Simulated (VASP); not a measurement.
# Al30Si (a cell with a defect) in VASP: single point with r2SCAN

Aim: the single point of Al30Si (a cell with a defect) with r2SCAN.

Everything below comes from runs of VASP 6.6.1. Logs are shortened: lines on timing, memory, paths and dates and some standing lists are left out, and cuts for length are marked.

### Step 1. The cell of the first run

The cell holds a defect, 31 atoms: a = 8.100 Å, b = 8.100 Å, c = 8.100 Å, α = 90.00°, β = 90.00°, γ = 90.00°.

### Step 2. Single point, r2SCAN

The input, POSCAR:

```
Al30Si
1.0
    8.1000000000      0.0000000000      0.0000000000
    0.0000000000      8.1000000000      0.0000000000
    0.0000000000      0.0000000000      8.1000000000
Al Si
30 1
Direct
    0.4997186420     -0.0005839506     -0.0005003704
    0.7478369136      0.2533124691     -0.0014755556
   -0.0039935802     -0.0006056790      0.0019990123
    0.2495991358      0.2522372840      0.0002920988
    0.4987807407      0.4994127160     -0.0014418519
    0.7478412346      0.7455138272     -0.0014653086
    0.2479370370     -0.0006065432      0.2538679012
    0.4987517284      0.2533077778      0.2476170370
    0.7514418519      0.4994158025      0.2512150617
    0.5022349383     -0.0006020988      0.4957741975
    0.7478480247      0.2562013580      0.5020941975
    0.7540883951     -0.0006029630      0.7477143210
    0.0026308642      0.4994361728     -0.0022706173
    0.2495976543      0.7465937037      0.0003064198
    0.0023162963      0.2562024691      0.2476254321
    0.2522196296      0.4994393827      0.2472660494
    0.4987513580      0.7455149383      0.2476197531
    0.2514280247      0.2533253086      0.5020804938
    0.4979458025      0.4994330864      0.5024095062
    0.7478519753      0.7425912346      0.5021067901
    0.2503719753     -0.0006070370      0.7501430864
    0.5005148148      0.2522456790      0.7493788889
    0.7474925926      0.4994276543      0.7520019753
    0.0023335802      0.7425866667      0.2476338272
   -0.0012881481      0.4994101235      0.4984839506
    0.2514191358      0.7454888889      0.5020732099
    0.0023028395      0.2533211111      0.7512013580
    0.2513511111      0.4994035802      0.7511341975
    0.5005255556      0.7465932099      0.7493770370
    0.0022961728      0.7454917284      0.7511971605
    0.8747080247     -0.0007846914      0.3744306173
```

The input, INCAR.step1:

```
SYSTEM = Al30Si
  PREC = Accurate
  ENCUT = 520
  ISMEAR = -1
  SIGMA = 0.1
  LREAL = Auto
  LASPH = .True.
  NELM = 60
  NBANDS = 68
  GGA = PE
  ALGO = Normal
  EDIFF = 1E-4
  LWAVE = .True.
  LCHARG = .False.
```

The input, INCAR.step2:

```
SYSTEM = Al30Si
  PREC = Accurate
  ENCUT = 520
  EDIFF = 1E-6
  ISMEAR = -1
  SIGMA = 0.1
  LREAL = Auto
  LASPH = .True.
  NELM = 60
  ALGO = Normal
  ISIF = 2
  LWAVE = .False.
  LCHARG = .True.
  METAGGA = R2SCAN
  LMIXTAU = .True.
  LELF = .True.
  LVHAR = .True.
  NBANDS = 68
  ISTART = 1
```

The input, KPOINTS:

```
Automatic mesh
0
Gamma
  2 2 2
  0 0 0
```

Potentials or basis: VASP PAW PBE potentials, release 64 (Al, Si).

Run with:

```bash
> cat potpaw_PBE.64/Al/POTCAR potpaw_PBE.64/Si/POTCAR > POTCAR
> cp INCAR.step1 INCAR
> mpirun -np 1 vasp_std > vasp.out
> cp INCAR.step2 INCAR
> mpirun -np 1 vasp_std > vasp.out
```

OUTCAR:

```text
SYSTEM = Al30Si
   PREC = Accurate
   ENCUT = 520
   EDIFF = 1E-6
   ISMEAR = -1
   LREAL = Auto
   LASPH = .True.
   NELM = 60
   ISIF = 2
   METAGGA = R2SCAN
   ISTART = 1

 ion  position               nearest neighbor table
   1  0.500  0.999  0.999-  21 2.86   8 2.88   2 2.88  17 2.88   6 2.88   4 2.88  14 2.88  29 2.88
                            22 2.88   7 2.90  12 2.90
   2  0.748  0.253  0.999-  23 2.82   5 2.84  22 2.84   8 2.85   9 2.86  13 2.87  27 2.87   1 2.88
                             3 2.88  15 2.88  12 2.89
   3  0.996  0.999  0.002-  12 2.84   6 2.88   2 2.88  15 2.88  24 2.88   7 2.89  30 2.89  27 2.89
                            21 2.90  14 2.90   4 2.90  31 3.17
   4  0.250  0.252  0.000-  13 2.83  16 2.83  15 2.83  28 2.84   5 2.84  27 2.84   8 2.84  22 2.87
                             1 2.88  21 2.88   7 2.90   3 2.90
   5  0.499  0.499  0.999-  28 2.83   2 2.84   6 2.84   8 2.84  17 2.84  23 2.84  16 2.84  22 2.84
                             4 2.84  29 2.84  14 2.84   9 2.89
   6  0.748  0.746  0.999-  23 2.82   5 2.84  29 2.84  17 2.85   9 2.86  13 2.87  30 2.87   1 2.88
                             3 2.88  24 2.88  12 2.89
   7  0.248  0.999  0.254-  10 2.84  26 2.88  18 2.88  24 2.88  15 2.88   3 2.89  17 2.89   8 2.89
                             1 2.90  14 2.90   4 2.90  31 3.18
   8  0.499  0.253  0.248-  16 2.82   5 2.84   4 2.84   2 2.85   9 2.86  19 2.87  18 2.87   1 2.88
                            10 2.88  11 2.88   7 2.89
   9  0.751  0.499  0.251-  24 2.83  20 2.83  15 2.83  11 2.83  25 2.83   6 2.86  17 2.86   2 2.86
[... 30 lines left out ...]
                            26 2.88   6 2.88  20 2.92
  25  0.999  0.499  0.498-  24 2.83  20 2.83  15 2.83  11 2.83   9 2.83  26 2.86  30 2.86  18 2.86
                            27 2.86  16 2.89  23 2.89  28 2.89
  26  0.251  0.745  0.502-  19 2.82  28 2.84  29 2.84  30 2.85  25 2.86  16 2.87  17 2.87  21 2.88
                             7 2.88  24 2.88  10 2.89
  27  0.002  0.253  0.751-  13 2.82  28 2.84   4 2.84  18 2.85  25 2.86  23 2.87   2 2.87  21 2.88
                            12 2.88  11 2.88   3 2.89
  28  0.251  0.499  0.751-   5 2.83  27 2.84  18 2.84  30 2.84  26 2.84  13 2.84  19 2.84  22 2.84
                             4 2.84  14 2.84  29 2.84  25 2.89
  29  0.501  0.747  0.749-  19 2.83  23 2.83  20 2.83   5 2.84  28 2.84  26 2.84   6 2.84  14 2.87
                             1 2.88  21 2.88  12 2.90  10 2.90
  30  0.002  0.745  0.751-  13 2.82  28 2.84  14 2.84  26 2.85  25 2.86  23 2.87   6 2.87  21 2.88
                            12 2.88  20 2.88   3 2.89
  31  0.875  0.999  0.374-  24 2.54  20 2.54  15 2.54  11 2.54   3 3.17  10 3.17   7 3.18  12 3.18

  LATTYP: Found a simple cubic cell.
 ALAT       =     8.1000000000

  Lattice vectors:

 A1 = (   8.1000000000,   0.0000000000,   0.0000000000)
 A2 = (   0.0000000000,   8.1000000000,   0.0000000000)
 A3 = (   0.0000000000,   0.0000000000,   8.1000000000)

Analysis of symmetry for initial positions (statically):
=====================================================================
 Subroutine PRICEL returns:
 Original cell was already a primitive cell.

 Routine SETGRP: Setting up the symmetry group for a
 simple cubic supercell.

 Subroutine GETGRP returns: Found  1 space group operations
 (whereof  1 operations were pure point group operations)
 out of a pool of 48 trial point group operations.

The static configuration has the point symmetry C_1 .

Analysis of symmetry for dynamics (positions and initial velocities):
=====================================================================
 Subroutine PRICEL returns:
 Original cell was already a primitive cell.

 Routine SETGRP: Setting up the symmetry group for a
 simple cubic supercell.

 Subroutine GETGRP returns: Found  1 space group operations
 (whereof  1 operations were pure point group operations)
 out of a pool of 48 trial point group operations.

The dynamic configuration has the point symmetry C_1 .

 Subroutine INISYM returns: Found  1 space group operations
 (whereof  1 operations are pure point group operations),
 and found     1 'primitive' translations

----------------------------------------------------------------------------------------

                                     Primitive cell

  volume of cell :     531.4410

  direct lattice vectors                    reciprocal lattice vectors
     8.100000000  0.000000000  0.000000000     0.123456790  0.000000000  0.000000000
     0.000000000  8.100000000  0.000000000     0.000000000  0.123456790  0.000000000
     0.000000000  0.000000000  8.100000000     0.000000000  0.000000000  0.123456790

  length of vectors
     8.100000000  8.100000000  8.100000000     0.123456790  0.123456790  0.123456790

[... 76 lines left out ...]

  Cartesian coordinates                     Fractional coordinates (reciprocal lattice)
     0.061728395  0.000000000  0.000000000     0.500000000  0.000000000  0.000000000
     0.000000000  0.061728395  0.000000000     0.000000000  0.500000000  0.000000000
     0.000000000  0.000000000  0.061728395     0.000000000  0.000000000  0.500000000

  Length of vectors
     0.061728395  0.061728395  0.061728395

  Shift w.r.t. Gamma in fractional coordinates (k-lattice)
     0.000000000  0.000000000  0.000000000

 Subroutine IBZKPT returns following result:
 ===========================================

 Found      8 irreducible k-points:

 Following reciprocal coordinates:
            Coordinates               Weight
  0.000000  0.000000  0.000000      1.000000
  0.500000  0.000000  0.000000      1.000000
  0.000000  0.500000  0.000000      1.000000
  0.000000  0.000000  0.500000      1.000000
  0.500000  0.500000  0.000000      1.000000
  0.000000  0.500000  0.500000      1.000000
  0.500000  0.000000  0.500000      1.000000
  0.500000  0.500000  0.500000      1.000000
   k-points           NKPTS =      8   k-points in BZ     NKDIM =      8   number of bands    NBANDS=     68
   number of dos      NEDOS =    301   number of ions     NIONS =     31
   total plane-waves  NPLWV = 216000
   dimension x,y,z NGX =    60 NGY =   60 NGZ =   60
   dimension x,y,z NGXF=   120 NGYF=  120 NGZF=  120
   ions per type =              30   1
   NGX,Y,Z   is equivalent  to a cutoff of  12.31, 12.31, 12.31 a.u.
   NGXF,Y,Z  is equivalent  to a cutoff of  24.63, 24.63, 24.63 a.u.
 SYSTEM =  Al30Si
   PREC   = accura    normal or accurate (medium, high low for compatibility)
   ISTART =      1    job   : 0-new  1-cont  2-samecut
   ICHARG =      0    charge: 1-file 2-atom 10-const
   ISPIN  =      1    spin polarized calculation?
   LNONCOLLINEAR =      F non collinear calculations
   LSORBIT =      F    spin-orbit coupling
   LASPH  =      T    aspherical Exc in radial PAW
   ENCUT  =  520.0 eV  38.22 Ry    6.18 a.u.  15.06 15.06 15.06*2*pi/ulx,y,z
   NELM   =     60;   NELMIN=  2; NELMDL=  0     # of ELM steps
   EDIFF  = 0.1E-05   stopping-criterion for ELM
   LREAL  =      T    real-space projection
   EDIFFG = 0.1E-04   stopping-criterion for IOM
   NSW    =      0    number of steps for IOM
   IBRION =     -1    ionic relax: 0-MD 1-quasi-New 2-CG
   NFREE  =      0    steps in history (QN), initial steepest desc. (CG)
   ISIF   =      2    stress and relaxation
   ISYM   =      2    0-nonsym 1-usesym 2-fastsym
   POTIM  = 0.5000    time-step for ionic-motion
   TEBEG  =    0.0;   TEEND  =   0.0 temperature during run
   PSTRESS=    0.0 pullay stress
   NELECT =      94.0000    total number of electrons
   NUPDOWN=      -1.0000    fix difference up-down
   EMIN   =  10.00;   EMAX   =-10.00  energy-range for DOS
   EFERMI =   0.00;   METHOD = LEGACY
   ISMEAR =    -1;   SIGMA  =   0.10  broadening in eV -4-tet -1-fermi 0-gaus
   EFERMI_NEDOS =   21; number of points for ismear=-14 and -15
   IALGO  =     38    algorithm
   IMIX   =      4    mixing-type and parameters
     AMIX     =   0.40;   BMIX     =  1.00
     AMIX_MAG =   1.60;   BMIX_MAG =  1.00
  volume/ion in A,a.u.               =      17.14       115.69
  Fermi-wavevector in a.u.,A,eV,Ry     =   0.918965  1.736593 11.490081  0.844497
  Thomas-Fermi vector in A             =   2.044106
   LORBIT       =      0    0 simple, 1 ext, 2 COOP (PROOUT), +10 PAW based schemes
   METAGGA = R2SCAN    functional components
   LHFCALC =     F    Hartree Fock is set to
   AEXX    =    0.0000 exact exchange contribution
   IVDW    =     0    specifies the selected vdW correction
   LEPSILON=     F    determine dielectric tensor
   LRPA    =     F    only Hartree local field effects (RPA)
 non-spin polarized calculation
  energy-cutoff  :      520.00
  volume of cell :      531.44
 maximum number of plane-waves:     14400
   NGX = 31   NGY = 31   NGZ = 31

 number of electron      94.0000001 magnetization

 Free energy of the ion-electron system (eV)
  ---------------------------------------------------
  ext. energy  EPLUGINS =         0.00000000
  ---------------------------------------------------
  free energy    TOTEN  =      -208.40226447 eV

  energy without entropy =     -207.88162523  energy(sigma->0) =     -208.14194485

 E-fermi :   7.3341     XC(G=0): -10.7187

 val. band max:        7.3151981975   @ k =   0.0000   0.5000   0.5000
 cond. band min:       7.3433437444   @ k =   0.5000   0.0000   0.5000
 fundamental gap:      0.0281455469
 Fermi energy:         7.3340685426

 k-point     1 :       0.0000    0.0000    0.0000
  band No.  band energies     occupation
      1      -4.1160      2.00000
      2      -2.2334      2.00000
      3      -1.8361      2.00000
      4      -1.7148      2.00000
      5      -1.7070      2.00000
      6      -1.7065      2.00000
[... 485 lines left out ...]
     58      10.7664      0.00000
     59      10.8000      0.00000
 [bands above 59 left out]

------------------------ aborting loop because EDIFF is reached ----------------------------------------

  FORCE on cell =-STRESS in cart. coord.  units (eV):
  Direction    XX          YY          ZZ          XY          YZ          ZX
  --------------------------------------------------------------------------------------
  -------------------------------------------------------------------------------------
  Total      -12.3760721    -13.2780593    -12.3798870     -0.0020904     -0.0002148      0.4693160
  in kB      -37.3111260    -40.0304186    -37.3226272     -0.0063022     -0.0006477      1.4148841
  external PRESSURE =     -38.2213906 kB  Pullay stress =       0.0000000 kB

 VOLUME and BASIS-vectors are now :
 -----------------------------------------------------------------------------
  energy-cutoff  :      520.00
  volume of cell :      531.44
      direct lattice vectors                 reciprocal lattice vectors
     8.100000000  0.000000000  0.000000000     0.123456790  0.000000000  0.000000000
     0.000000000  8.100000000  0.000000000     0.000000000  0.123456790  0.000000000
     0.000000000  0.000000000  8.100000000     0.000000000  0.000000000  0.123456790

 POSITION                                       TOTAL-FORCE (eV/Angst)
 -----------------------------------------------------------------------------------
      4.04772      8.09527      8.09595         0.028985     -0.005462      0.028315
      6.05748      2.05183      8.08805        -0.020448      0.016275      0.013057
      8.06765      8.09509      0.01619        -0.028518      0.001231      0.046687
      2.02175      2.04312      0.00237        -0.002582      0.021103      0.003901
      4.04012      4.04524      8.08832        -0.009115     -0.001276     -0.010227
      6.05751      6.03866      8.08813        -0.019403     -0.013042      0.014260
[... 23 lines left out ...]
      0.01860      6.03848      6.08470         0.019324     -0.014072     -0.014797
      7.08514      8.09364      3.03289        -0.005270      0.011975     -0.005418
 -----------------------------------------------------------------------------------
    total drift:                                0.001571     -0.009077     -0.003310

  FREE ENERGIE OF THE ION-ELECTRON SYSTEM (eV)
  ---------------------------------------------------
  free  energy   TOTEN  =      -208.4022644746 eV

  energy  without entropy=     -207.8816252318  energy(sigma->0) =     -208.14194485
```

Run time: 40 min. Hardware: 1 thread of Oxide Virtual Turin-like, shared host; peak memory 0.6 GiB.

What came out:

- Free energy: -208.4023 eV
- Pressure: -3.8 GPa
- Largest force: 0.223 eV/Å
- Band gap on the k mesh: zero (bands 47 and 48 overlap by 0.79 eV)

Forces in eV/Å, atoms in the order of the input:
```
Al   0.029 -0.005  0.028
Al  -0.020  0.016  0.013
Al  -0.029  0.001  0.047
Al  -0.003  0.021  0.004
Al  -0.009 -0.001 -0.010
Al  -0.019 -0.013  0.014
Al  -0.045  0.001  0.028
Al   0.013  0.017 -0.021
Al  -0.037 -0.002 -0.038
Al   0.046  0.001 -0.027
Al  -0.099  0.164  0.101
Al   0.027  0.001 -0.044
Al  -0.026 -0.002 -0.031
Al  -0.002 -0.019  0.003
Al   0.100  0.164 -0.099
Al   0.032 -0.002  0.026
Al   0.015 -0.014 -0.020
Al  -0.013  0.016  0.020
Al  -0.031 -0.002 -0.025
Al  -0.102 -0.168  0.103
Al  -0.028 -0.004 -0.029
Al   0.004  0.019 -0.004
Al   0.025 -0.001  0.031
Al   0.102 -0.169 -0.101
Al   0.038 -0.002  0.037
Al  -0.014 -0.013  0.019
Al   0.020  0.017 -0.013
Al   0.010 -0.001  0.010
Al   0.002 -0.019 -0.001
Al   0.019 -0.014 -0.015
Si  -0.005  0.012 -0.005
```

Caveat: the k points lie up to 0.39 Å⁻¹ apart, too coarse for converged energies and pressures of a metal; the PAW data sets were made with another functional, which shifts forces and pressure a little.

The gap in the log of VASP goes by the Fermi energy; the results here count the filled bands.